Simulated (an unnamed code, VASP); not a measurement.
# Ta2Ti (Ta-Ti-Ta stack, (111) layers): VASP beside the unnamed code, part 2 of 2

Wanted: the spread between two codes on one cell, functional and k mesh. Of the first pair: The structure shown is the start of the unnamed-code relaxation below; VASP solves that cell, so the two are compared at the walk's first step.

VASP 6.6.1 and the unnamed code.

So far. Step 3 (VASP: single point, PBE, start cell, pair 1): The run ends at a pressure of -1.29 GPa, with forces up to 0.22 eV/Å. Step 6 (VASP: single point, PBE, relaxed cell, pair 2): The run ends at a pressure of -0.09 GPa, with forces up to 0.0053 eV/Å.

**7. Differences**

What differs besides the data sets and the points named for the pairs above, as far as they apply: the data sets hold 38 valence electrons in the unnamed code (on its default PAW (the set named soft_2) files) and 34 in VASP. Total energies have different zeros and are not compared.

The largest component of a force difference here is 5 meV/Å. Where the cell holds vacuum, a pressure given here is an average over it and none of the material.

**8. The unnamed code: relaxation, PBE**

The two programs are compared at the cell with which this relaxation starts, whose forces are those of its first step.

The structure compared here is the start of the unnamed-code relaxation; VASP solves that cell, so the two are compared at the walk's first step.

Contents of input.yaml:

```yaml
crystal:
  lattice:
    - [2.8681476439, 2.8329e-06, 0.0]
    - [-1.4340762753, 2.483887305, 0.0]
    - [0.0, 0.0, 33.3453454395]
  atoms:
    - { symbol: Ta, position: [0.0, 0.0, 0.164754001] }
    - { symbol: Ti, position: [0.3333333333, 0.6666666667, 0.2365048224] }
    - { symbol: Ta, position: [0.6666666667, 0.3333333333, 0.3082556437] }
  periodic: [true, true, false]
kpoints:
  mp_grid: { grid: [12, 12, 1] }
hamiltonian:
  xc: pbe
scf:
  occupations: { method: methfessel_paxton, width: 0.2 }
output:
  forces: true
  stress: true
  eigenvalues: true
  write_density: true
  write_potential: true
  elf: true
  volumetric_format: npy
relax:
  adjacent_minimum: "off"
  f_tol: 0.001
  max_steps: 60
  cell: { stress_2d_tol: 0.002 }
```

Command:

```sh
$ dft run input.yaml --threads 4 --pin off --max-ram 16384MiB --backend cpu --events-out ev --progress --plain --runs-dir out
```

Numbers of over 12 decimals in the logs are rounded to 6 here.

What it wrote:

```text
[...]
Crystal: 3 atoms, lattice volume = 237.558 Å³
Basis set: ecut = 420 eV, 4635 PW (Γ), exchange–correlation on 40×40×450 points (8 copies of the dense FFT grid, shifted against one another)
Bands: 23, of which v1, the nominal top of the filled ones, is band 19 counted from 1 (18 counted from 0)
Symmetry: 12 space group operations
[...]
k-points: 19 of 144
[...]
--- Relaxed structure (5 steps of the walk, 4 accepted, 1 SCFs on fresh bases) ---
[...]
cell:  # Å, volume = 237.7511 Å³
    - [2.869316, 2.8340462789501607e-6, 0]
    - [-1.434660, 2.484899, 0]
    - [0, 0, 33.3453454395]
  atoms:
    - { symbol: Ta, position: [0, 0, 0.164846] }
    - { symbol: Ti, position: [0.333333, 0.666667, 0.236505] }
    - { symbol: Ta, position: [0.666667, 0.333333, 0.308164] }
[key lines of the parts left out:]
SCF converged after 11 iterations
Free energy (F): -22361.601764 eV
Fermi energy:    -5.024804 eV
P = ½ c Tr σ = 0.0004 N/m
```

Run time: 16 s. Hardware: 4 threads of Arm Neoverse V1, shared host; peak memory 0.6 GiB.

**9. VASP: single point, PBE, start cell, pair 3**

The same cell, functional, mesh and smearing now go to VASP, with its own data sets.

Contents of INCAR:

```
SYSTEM = Ta2Ti
PREC = Accurate
ENCUT = 400
EDIFF = 1E-06
NELM = 120
ISMEAR = 1
SIGMA = 0.2
LREAL = .FALSE.
ALGO = Normal
GGA = PE
NBANDS = 23
LASPH = .TRUE.
LORBIT = 11
LWAVE = .FALSE.
LCHARG = .FALSE.
ISIF = 2
LDIPOL = .TRUE.
IDIPOL = 3
DIPOL = 0.5 0.5 0.237
LVHAR = .TRUE.
GGA_COMPAT = .FALSE.
NELMDL = -8
KPAR = 2
```

Contents of POSCAR:

```
Ta2Ti
1.0
    2.8681480000      0.0000030000      0.0000000000
   -1.4340760000      2.4838870000      0.0000000000
    0.0000000000      0.0000000000     33.3453450000
Ta Ti
2 1
Direct
    0.9999998347      0.0000001342      0.1647540009
    0.6666665013      0.3333334676      0.3082556501
    0.3333331680      0.6666668009      0.2365048255
```

Contents of KPOINTS:

```
Automatic mesh
0
Gamma
12 12 1
0 0 0
```

Potentials, in the order of the species: Ta_pv and Ti_sv (PBE family, release 64).

Command:

```sh
$ mpirun -np 2 vasp_std
```

What it wrote:

```text
[... set-up lines as in an earlier step ...]
 entering main loop
       N       E                     dE             d eps       ncg     rms          rms(c)
DAV:   1     0.198649794926E+03    0.19865E+03   -0.17609E+04  1266   0.103E+03
DAV:   2    -0.109247291968E+02   -0.20957E+03   -0.20310E+03  1062   0.303E+02
DAV:   3    -0.298709385288E+02   -0.18946E+02   -0.18080E+02  1589   0.709E+01
DAV:   4    -0.315097024027E+02   -0.16388E+01   -0.16281E+01  1225   0.161E+01
[...]
DAV:  24    -0.289023122954E+02   -0.45930E-05   -0.13564E-07   579   0.196E-03    0.233E-04
DAV:  25    -0.289023137334E+02   -0.14380E-05   -0.34880E-08   500   0.755E-04    0.140E-04
DAV:  26    -0.289023139790E+02   -0.24563E-06   -0.83331E-09   458   0.360E-04
   1 F= -.28902314E+02 E0= -.28904335E+02  d E =0.606348E-02
```

From OUTCAR (step 9):

```text
  Total       -0.0994526     -0.0994525     -0.2007230     -0.0000000      0.0000000     -0.0000000
  in kB       -0.6707454     -0.6707451     -1.3537509     -0.0000002      0.0000000     -0.0000000
  external PRESSURE =      -0.8984138 kB  Pullay stress =       0.0000000 kB

 POSITION                                       TOTAL-FORCE (eV/Angst)
 -----------------------------------------------------------------------------------
      2.86815      0.00000      5.49378         0.000000     -0.000000      0.015576
      1.43407      0.82796     10.27889        -0.000000      0.000000     -0.015576
     -0.00000      1.65593      7.88634         0.000000      0.000000      0.000000
 -----------------------------------------------------------------------------------
    total drift:                                0.001578     -0.000789      0.000024

  FREE ENERGIE OF THE ION-ELECTRON SYSTEM (eV)
  ---------------------------------------------------
  free  energy   TOTEN  =       -28.9023139790 eV

  energy  without entropy=      -28.9083774552  energy(sigma->0) =      -28.90433514

[... 1 part as in an earlier step ...]

[... 2 further parts left out ...]
[key lines of the parts left out:]
E-fermi :  -2.3402
```

The run ends at a pressure of -0.09 GPa, with forces up to 0.016 eV/Å.

**10. Comparison**

What differs besides the data sets and the points named for the pairs above, as far as they apply: the data sets hold 38 valence electrons in the unnamed code (on its default PAW (the set named soft_2) files) and 34 in VASP. Total energies have different zeros and are not compared.

The largest component of a force difference here is 5 meV/Å. Where the cell holds vacuum, a pressure given here is an average over it and none of the material.

**11. Outcome**

```yaml
r_m_s_force_difference_single_point_pbe_start_cell_pair_1: 2.6 meV/Å
r_m_s_force_difference_single_point_pbe_relaxed_cell_pair_2: 2.5 meV/Å
r_m_s_force_difference_single_point_pbe_start_cell_pair_3: 2.4 meV/Å
```

In words: The r.m.s. force difference is 2.6 meV/Å (single point, PBE, start cell, pair 1), within the 12 meV/Å picked in this series as the mark of a large difference. The data sets hold unlike numbers of valence electrons (38 in the unnamed code and 34 in VASP), so part of the differences may come from the potentials. 1 further pair of this series is not shown here. How closely two codes agree says nothing of how well the functional describes the real material.

[Lines on the potential files, build, host, timing and source positions are cut from VASP's logs without a mark.]

[Logs are printed without paths, hosts, clocks, repeated set-up lines and the standing remarks that a program may print on its own settings, such as how far it seeks lower states.]

[Hosts, paths, dates, database ids (printed as entryN), source tags and the programs' standing remarks are cut or masked in the printed files.]

[VASP runs that did not converge can be left out without a line of their own.]
